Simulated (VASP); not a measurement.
# From one sheet to two: 1T-MgCl2 monolayer, part 4 of 5

What are the lattice, gap and band positions of 1T-MgCl2 monolayer, and what does a second sheet change?

VASP 6.6.1; optB86b-vdW; plane waves and PAW (Mg, Cl).

So far, gap on the k-mesh (eV): step 2 (relaxing the monolayer) 6.02; step 3 (a second relaxation) 6.02; step 5 (the slab in a field, field -0.1) 6.01; step 6 (the slab in a field, field 0.1) 6.01; step 7 (a rigid stacking) 5.88.

### Step 10. A rigid stacking

Contents of INCAR:

```
SYSTEM = MgCl2
PREC = Normal
ENCUT = 350
EDIFF = 1E-05
NELM = 120
ISMEAR = 0
SIGMA = 0.03
LREAL = .FALSE.
ALGO = Fast
GGA = MK
AGGAC = 0
LUSE_VDW = .TRUE.
PARAM1 = 0.1234
PARAM2 = 1
LASPH = .TRUE.
NBANDS = 22
LORBIT = 11
LWAVE = .FALSE.
LCHARG = .FALSE.
KPAR = 4
IDIPOL = 3
LDIPOL = .TRUE.
DIPOL = 0.5 0.5 0.5
```

Contents of POSCAR:

```
MgCl2
1.0
    3.6180665632      0.0000000000      0.0000000000
   -1.8090332816      3.1333375564      0.0000000000
    0.0000000000      0.0000000000     25.6316164552
Mg Cl
2 4
Direct
    0.0000000000      0.0000000000      0.3855747500
    0.0000000000      0.0000000000      0.6144252500
    0.3333333300      0.6666666700      0.3316216900
    0.6666666700      0.3333333300      0.4395278100
    0.6666666700      0.3333333300      0.5604721900
    0.3333333300      0.6666666700      0.6683783100
```

Contents of KPOINTS:

```
Automatic mesh
0
Gamma
9 9 1
0 0 0
```

PAW data sets: Mg and Cl (PBE family, release 64).

Launch:

```bash
> mpirun -np 4 vasp_std
```

The log of the run:

```text
[... set-up lines as in an earlier step ...]
 entering main loop
       N       E                     dE             d eps       ncg     rms          rms(c)
DAV:   1     0.254872221897E+03    0.25487E+03   -0.94246E+03   528   0.812E+02
DAV:   2     0.250095093187E+02   -0.22986E+03   -0.22032E+03   834   0.192E+02
DAV:   3    -0.117921556414E+02   -0.36802E+02   -0.36658E+02   660   0.903E+01
DAV:   4    -0.127105357960E+02   -0.91838E+00   -0.91718E+00   654   0.180E+01
[...]
RMM:  19    -0.121241858385E+02    0.10260E-04   -0.94615E-06   445   0.148E-02    0.403E-02
RMM:  20    -0.121241813008E+02    0.45377E-05   -0.11376E-04   662   0.457E-02    0.837E-03
RMM:  21    -0.121241888526E+02   -0.75518E-05   -0.39307E-06   446   0.107E-02
   1 F= -.12124189E+02 E0= -.12124189E+02  d E =-.244084E-20
```

The job ended after 58 s (4 MPI ranks of Intel Xeon Platinum 8488C (Sapphire Rapids), shared host; peak memory 1.7 GiB).

From OUTCAR (step 10):

```text
  Total        0.0197252      0.0197252      1.2872162      0.0000000      0.0000000      0.0000000
  in kB        0.1087610      0.1087610      7.0974503      0.0000000      0.0000000      0.0000000
  external PRESSURE =       2.4383241 kB  Pullay stress =       0.0000000 kB

 POSITION                                       TOTAL-FORCE (eV/Angst)
 -----------------------------------------------------------------------------------
      0.00000      0.00000      9.88290        -0.000000      0.000000     -0.037708
      0.00000      0.00000     15.74871        -0.000000      0.000000      0.037708
     -0.00000      2.08889      8.50000         0.000000      0.000000      0.014241
      1.80903      1.04445     11.26581        -0.000000     -0.000000     -0.381806
      1.80903      1.04445     14.36581         0.000000     -0.000000      0.381806
     -0.00000      2.08889     17.13162         0.000000     -0.000000     -0.014241
 -----------------------------------------------------------------------------------
    total drift:                               -0.000000      0.000000     -0.000000

  FREE ENERGIE OF THE ION-ELECTRON SYSTEM (eV)
  ---------------------------------------------------
  free  energy   TOTEN  =       -12.1241888526 eV

  energy  without entropy=      -12.1241888526  energy(sigma->0) =      -12.12418885

[... 2 parts as in an earlier step ...]

[... 1 further part left out ...]
[key lines of the parts left out:]
E-fermi :  -4.1052
```

Energy at zero smearing: -12.12419 eV.

### Step 11. A rigid stacking

INCAR is that of step 10.

Contents of POSCAR:

```
MgCl2
1.0
    3.6180665632      0.0000000000      0.0000000000
   -1.8090332816      3.1333375564      0.0000000000
    0.0000000000      0.0000000000     25.6316164552
Mg Cl
2 4
Direct
    0.0000000000      0.0000000000      0.3855747500
    0.3333333300      0.6666666700      0.6144252500
    0.3333333300      0.6666666700      0.3316216900
    0.6666666700      0.3333333300      0.4395278100
    0.0000000000      1.0000000000      0.5604721900
    0.6666666700      0.3333333300      0.6683783100
```

KPOINTS is that of step 10.

Launch:

```bash
> mpirun -np 4 vasp_std
```

The log of the run:

```text
[... set-up lines as in an earlier step ...]
 entering main loop
       N       E                     dE             d eps       ncg     rms          rms(c)
DAV:   1     0.248807395815E+03    0.24881E+03   -0.94440E+03   528   0.813E+02
DAV:   2     0.246505075802E+02   -0.22416E+03   -0.21291E+03   802   0.192E+02
DAV:   3    -0.118860494978E+02   -0.36537E+02   -0.36365E+02   666   0.895E+01
DAV:   4    -0.128237979614E+02   -0.93775E+00   -0.93626E+00   654   0.182E+01
[...]
RMM:  21    -0.122472519738E+02    0.10069E-03   -0.30242E-04   686   0.933E-02    0.177E-01
RMM:  22    -0.122472887422E+02   -0.36768E-04   -0.73516E-05   605   0.415E-02    0.171E-01
RMM:  23    -0.122472950663E+02   -0.63242E-05   -0.12753E-05   481   0.184E-02
   1 F= -.12247295E+02 E0= -.12247295E+02  d E =-.245124E-11
```

The job ended after 64 s (4 MPI ranks; peak memory 1.7 GiB).

From OUTCAR (step 11):

```text
  Total       -0.4891933     -0.4891933     -0.7088882      0.0000000      0.0000000      0.0000000
  in kB       -2.6973128     -2.6973128     -3.9086661      0.0000000      0.0000000      0.0000000
  external PRESSURE =      -3.1010972 kB  Pullay stress =       0.0000000 kB

 POSITION                                       TOTAL-FORCE (eV/Angst)
 -----------------------------------------------------------------------------------
      0.00000      0.00000      9.88290         0.000000     -0.000000      0.003119
     -0.00000      2.08889     15.74871         0.000000     -0.000000     -0.004287
     -0.00000      2.08889      8.50000        -0.000000      0.000000      0.011988
      1.80903      1.04445     11.26581         0.000000     -0.000000     -0.010663
      0.00000      0.00000     14.36581         0.000000     -0.000000      0.011564
      1.80903      1.04445     17.13162        -0.000000      0.000000     -0.011721
 -----------------------------------------------------------------------------------
    total drift:                               -0.000019      0.000011     -0.000105

  FREE ENERGIE OF THE ION-ELECTRON SYSTEM (eV)
  ---------------------------------------------------
  free  energy   TOTEN  =       -12.2472950663 eV

  energy  without entropy=      -12.2472950663  energy(sigma->0) =      -12.24729507

[... 2 parts as in an earlier step ...]

[... 1 further part left out ...]
[key lines of the parts left out:]
E-fermi :  -4.3406
```

Energy at zero smearing: -12.24730 eV.

### Step 12. Relaxing the bilayer

The lowest stacking relaxes at the monolayer's lattice.

INCAR: that of step 11 with these lines changed.

```diff
@@ -3,3 +3,3 @@
 ENCUT = 350
-EDIFF = 1E-05
+EDIFF = 1E-07
 NELM = 120
@@ -20,2 +20,8 @@
 KPAR = 4
+IBRION = 2
+NSW = 70
+ISIF = 2
+EDIFFG = -0.004
+POTIM = 0.8
+MAXMIX = 40
 IDIPOL = 3
```

Contents of POSCAR:

```
MgCl2
1.0
    3.6180665632      0.0000000000      0.0000000000
   -1.8090332816      3.1333375564      0.0000000000
    0.0000000000      0.0000000000     25.6316164552
Mg Cl
2 4
Direct
    0.0000000000      0.0000000000      0.3855747500
    0.0000000000      0.0000000000      0.6144252500
    0.3333333300      0.6666666700      0.3316216900
    0.6666666700      0.3333333300      0.4395278100
    0.3333333300      0.6666666700      0.5604721900
    0.6666666700      0.3333333300      0.6683783100
```

KPOINTS is that of step 11.

Launch:

```bash
> mpirun -np 4 vasp_std
```

The log of the run:

```text
[... set-up lines as in an earlier step ...]
 entering main loop
       N       E                     dE             d eps       ncg     rms          rms(c)
[... 5 cycles as in an earlier step ...]
RMM:   6    -0.122715925855E+02    0.57583E+00   -0.10911E+00   528   0.459E+00    0.412E+00
RMM:   7    -0.122540825596E+02    0.17510E-01   -0.88529E-01   528   0.413E+00    0.221E+00
RMM:   8    -0.122546319102E+02   -0.54935E-03   -0.16463E-01   528   0.200E+00    0.100E+00
RMM:   9    -0.122470725595E+02    0.75594E-02   -0.15548E-02   528   0.675E-01    0.249E-01
RMM:  10    -0.122473570442E+02   -0.28448E-03   -0.24708E-03   562   0.269E-01    0.215E-01
RMM:  11    -0.122477705872E+02   -0.41354E-03   -0.60270E-03   528   0.345E-01    0.196E-01
RMM:  12    -0.122544943855E+02   -0.67238E-02   -0.19726E-02   532   0.622E-01    0.801E-01
RMM:  13    -0.122522222521E+02    0.22721E-02   -0.12374E-03   528   0.204E-01    0.712E-01
RMM:  14    -0.122507601952E+02    0.14621E-02   -0.70063E-04   528   0.135E-01    0.608E-01
RMM:  15    -0.122507532039E+02    0.69912E-05   -0.75657E-05   536   0.549E-02    0.601E-01
RMM:  16    -0.122498783153E+02    0.87489E-03   -0.35246E-04   528   0.857E-02    0.514E-01
RMM:  17    -0.122477275556E+02    0.21508E-02   -0.39951E-03   720   0.271E-01    0.211E-01
RMM:  18    -0.122477459775E+02   -0.18422E-04   -0.41473E-05   541   0.366E-02    0.207E-01
RMM:  19    -0.122476802665E+02    0.65711E-04   -0.43041E-05   528   0.315E-02    0.186E-01
RMM:  20    -0.122476563198E+02    0.23947E-04   -0.11986E-05   559   0.179E-02    0.177E-01
RMM:  21    -0.122476370598E+02    0.19260E-04   -0.62241E-06   528   0.119E-02    0.172E-01
RMM:  22    -0.122473443559E+02    0.29270E-03   -0.12231E-03   912   0.149E-01    0.225E-02
RMM:  23    -0.122473808541E+02   -0.36498E-04   -0.15566E-05   537   0.252E-02    0.877E-03
RMM:  24    -0.122473863547E+02   -0.55005E-05   -0.16749E-06   528   0.887E-03    0.919E-03
RMM:  25    -0.122473922890E+02   -0.59343E-05   -0.28454E-06   528   0.826E-03    0.149E-02
RMM:  26    -0.122473941015E+02   -0.18126E-05   -0.28870E-07   379   0.300E-03    0.132E-02
RMM:  27    -0.122473948506E+02   -0.74902E-06   -0.47000E-06   623   0.929E-03    0.359E-03
RMM:  28    -0.122473959770E+02   -0.11264E-05   -0.17715E-07   360   0.236E-03    0.289E-03
RMM:  29    -0.122473971198E+02   -0.11428E-05   -0.23705E-07   367   0.220E-03    0.164E-03
RMM:  30    -0.122473980861E+02   -0.96624E-06   -0.31115E-07   388   0.247E-03    0.135E-03
RMM:  31    -0.122473984713E+02   -0.38523E-06   -0.47330E-08   336   0.117E-03    0.131E-03
RMM:  32    -0.122473987061E+02   -0.23481E-06   -0.20327E-08   331   0.780E-04    0.827E-04
RMM:  33    -0.122473987126E+02   -0.64729E-08   -0.27110E-09   178   0.395E-04
   1 F= -.12247399E+02 E0= -.12247399E+02  d E =-.122474E+02
 curvature:   0.00 expect dE= 0.000E+00 dE for cont linesearch  0.000E+00
 trial: gam= 0.00000 g(F)=  0.473E-04 g(S)=  0.000E+00 ort = 0.000E+00 (trialstep = 0.100E+01)
 search vector abs. value=  0.473E-04
 bond charge predicted
       N       E                     dE             d eps       ncg     rms          rms(c)
DAV:   1    -0.122474078951E+02   -0.91890E-05   -0.69894E-03   624   0.417E-01    0.473E-02
RMM:   2    -0.122475356359E+02   -0.12774E-03   -0.79935E-04   528   0.147E-01    0.107E-01
RMM:   3    -0.122474104031E+02    0.12523E-03   -0.30621E-04   528   0.893E-02    0.289E-02
RMM:   4    -0.122474357006E+02   -0.25298E-04   -0.17230E-04   528   0.622E-02    0.264E-02
RMM:   5    -0.122474384234E+02   -0.27227E-05   -0.95991E-06   528   0.192E-02    0.200E-02
RMM:   6    -0.122474335038E+02    0.49196E-05   -0.10471E-05   528   0.158E-02    0.499E-03
RMM:   7    -0.122474336800E+02   -0.17621E-06   -0.57396E-07   480   0.504E-03    0.469E-03
RMM:   8    -0.122474344467E+02   -0.76671E-06   -0.59002E-07   480   0.405E-03    0.317E-03
RMM:   9    -0.122474343393E+02    0.10739E-06   -0.28875E-07   396   0.276E-03    0.129E-03
RMM:  10    -0.122474343110E+02    0.28298E-07   -0.89762E-08   336   0.158E-03
   2 F= -.12247434E+02 E0= -.12247434E+02  d E =-.355984E-04
[...]
3 F= -.12247452E+02 E0= -.12247452E+02  d E =-.532289E-04
[...]
4 F= -.12247452E+02 E0= -.12247452E+02  d E =-.532388E-04
 curvature:  -0.95 expect dE=-0.401E-05 dE for cont linesearch -0.184E-07
 ZBRENT: accuracy reached
 trial: gam= 0.06865 g(F)=  0.420E-05 g(S)=  0.000E+00 ort = 0.956E-06 (trialstep = 0.119E+01)
 search vector abs. value=  0.456E-05
 bond charge predicted
       N       E                     dE             d eps       ncg     rms          rms(c)
DAV:   1    -0.122474552275E+02   -0.32873E-05   -0.35237E-04   612   0.957E-02    0.104E-02
RMM:   2    -0.122474565859E+02   -0.13584E-05   -0.91316E-05   528   0.473E-02    0.429E-02
RMM:   3    -0.122474501513E+02    0.64346E-05   -0.36376E-05   528   0.312E-02    0.821E-03
RMM:   4    -0.122474536805E+02   -0.35292E-05   -0.11563E-05   528   0.160E-02    0.128E-02
RMM:   5    -0.122474527819E+02    0.89864E-06   -0.83577E-07   480   0.521E-03    0.106E-02
RMM:   6    -0.122474559179E+02   -0.31361E-05   -0.47087E-06   528   0.990E-03    0.538E-03
RMM:   7    -0.122474569879E+02   -0.10699E-05   -0.18447E-06   528   0.719E-03    0.529E-03
RMM:   8    -0.122474566498E+02    0.33803E-06   -0.10705E-06   482   0.489E-03    0.285E-03
RMM:   9    -0.122474567743E+02   -0.12449E-06   -0.66205E-07   468   0.375E-03    0.258E-03
RMM:  10    -0.122474566874E+02    0.86959E-07   -0.14354E-07   336   0.222E-03
   5 F= -.12247457E+02 E0= -.12247457E+02  d E =-.473599E-05
 ZBRENT: can't locate minimum, use default step
 trial-energy change:   -0.000005  1 .order   -0.000005   -0.000005   -0.000004
 step:   4.7522(harm=  6.8047)  dis= 0.00157  next Energy=   -12.247466 (dE=-0.145E-04)
 reached required accuracy - stopping structural energy minimisation
```

Run time: 3.3 min. Hardware: 4 MPI ranks; peak memory 1.8 GiB.

From OUTCAR (step 12):

```text
   NELECT =      32.0000    total number of electrons

 E-fermi :  -4.3518

 k-point     1 :       0.0000    0.0000    0.0000
  band No.  band energies     occupation
    ...
     12      -4.5622      2.00000
     13      -4.5622      2.00000
     14      -4.5594      2.00000
     15      -4.5260      2.00000
     16      -4.5260      2.00000
     17       1.3886      0.00000
     18       1.8476      0.00000
     19       2.7156      0.00000
     20       2.8334      0.00000
     21       3.1662      0.00000
    ...

Total vdW correction in eV:      7.3296585

  Total        0.1356207      0.1356207     -0.0708790     -0.0000000      0.0000000     -0.0000000
  in kB        0.7477854      0.7477854     -0.3908126     -0.0000000      0.0000000     -0.0000000
  external PRESSURE =       0.3682527 kB  Pullay stress =       0.0000000 kB

 POSITION                                       TOTAL-FORCE (eV/Angst)
 -----------------------------------------------------------------------------------
      0.00000      0.00000      9.88349        -0.000000      0.000000      0.002320
      1.80903      3.13334     15.74812        -0.000000     -0.000000     -0.002320
     -0.00000      2.08889      8.50250        -0.000000      0.000000      0.001826
      1.80903      1.04445     11.26467        -0.000000      0.000000      0.003916
     -0.00000      2.08889     14.36695         0.000000      0.000000     -0.003916
      1.80903      1.04445     17.12912         0.000000      0.000000     -0.001826
 -----------------------------------------------------------------------------------
    total drift:                               -0.000000      0.000000     -0.000000

  FREE ENERGIE OF THE ION-ELECTRON SYSTEM (eV)
  ---------------------------------------------------
  free  energy   TOTEN  =       -12.2474566874 eV

  energy  without entropy=      -12.2474566874  energy(sigma->0) =      -12.24745669

Total vdW correction in eV:      7.3296679

 vacuum level on the upper side and lower side of the slab         3.141         3.141

[... 10 parts as in an earlier step ...]

[... 9 further parts left out ...]
```

Hardly anything moved in the relaxation; the energy changed by under 0.2 meV an atom.

Numbers from this step:

| Quantity | Value |
| --- | --- |
| electronic steps | 62 |
| Fermi energy | -4.352 eV |
| dipole moment | 0, 0, 0 e·Å |
| gap on the k-mesh | 5.882 eV |
| least direct gap on the k-mesh | 5.915 eV |

The run ended after 5 ionic steps, 0.000 eV below its first step, once the forces on the free atoms met EDIFFG = -0.004.

[end of part 4 of 5]

[Lines on the potential files, build, host, timing and source positions are cut from VASP's logs without a mark.]

[Logs are printed without paths, hosts, clocks, repeated set-up lines and the standing remarks that a program may print on its own settings, such as how far it seeks lower states.]

[Hosts, paths, dates, database ids (printed as entryN), source tags and the programs' standing remarks are cut or masked in the printed files.]

[Runs that stopped without an error message from VASP are left out.]

[In band tables of VASP the shares of atoms and orbitals are scaled to a sum of 1 inside the atoms' spheres.]
